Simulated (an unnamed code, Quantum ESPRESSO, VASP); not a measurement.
**One structure in several programs: LaAlNi4 (P1, 6 atoms in the cell)**

Self-consistent single point.

```
CELL_PARAMETERS angstrom
      2.57526    -4.22438     0.00000
      2.57526     4.22438     0.00000
      0.00000     0.00000     4.02643
ATOMIC_POSITIONS crystal
  La 0.49993 0.50158 0.99570
  Al 0.00249 0.99950 0.50982
  Ni 0.17181 0.84093 0.00498
  Ni 0.82534 0.17094 0.99578
  Ni 0.00337 0.49930 0.50045
  Ni 0.49706 0.98776 0.49328
```

All programs got the same cell, k-point mesh and kind of occupations (in the unnamed code's words: kpoints.mp_grid.grid = 4 4 4; scf.occupations.method = gaussian; scf.occupations.width = 0.2 eV); potentials, basis and cutoffs are each program's usual ones.

| code | model | pressure (GPa) | largest force (eV/Å) | cutoff |
|---|---|---|---|---|
| Quantum ESPRESSO | PBEsol, GBRV 1.5 ultrasoft (PBESOL) pseudopotentials | -2.02 | 0.419 | 50 Ry |
| VASP | PBEsol, VASP's PBE PAW potentials (set 64) | -2.25 | 0.419 | 300 eV |
| unnamed code | PBEsol, PAW files made with PBE | -2.16 | 0.417 | default |

Size of the force on each atom (eV/Å): Sizes of forces hide their directions.

```tsv
code	La1	Al2	Ni3	Ni4	Ni5	Ni6
Quantum ESPRESSO	0.121	0.419	0.307	0.256	0.086	0.318
VASP	0.121	0.419	0.306	0.250	0.085	0.311
```

The spread over the programs that give each value: pressure within 0.23 GPa; largest force within 0.003 eV/Å.

The starting cell comes from a database of computed structures (which also holds hypothetical and non-ambient phases and stackings), without a prior relaxation at this level. Its atoms were displaced at random from the sites of space group no. 65. On the unnamed code's run: Spin polarisation is off. Without a gap this mesh is coarse (it stands for a supercell whose shortest vector is 16 Å).

### Question
Why do the programs differ, and what cannot be compared?

### Answer
Differences of this kind can come from the potentials, where these differ, and from what each basis and cutoff leave unconverged. The valence holds different numbers of electrons (Quantum ESPRESSO 86, VASP 54, the unnamed code 86). The zero of total energies and Fermi levels follows the potentials and each program's conventions, so they are not compared here. The unnamed code's pressure is given at a fixed set of plane waves, as the other plane-wave codes print theirs; with its correction for the finite basis it is -2.12 GPa.

The shared mesh is coarse (it stands for a supercell whose shortest vector is 16 Å), so the values are not converged in it.

VASP's run is marked for a possible Pulay error in its stress at this cutoff; no cutoff test was made.

Left out of this page: ABINIT (stopped by limits of time or memory); CP2K, FLEUR and SIESTA (not drawn, or without a comparable value); Elk (failed or unconverged).

Keys are those of the unnamed code.
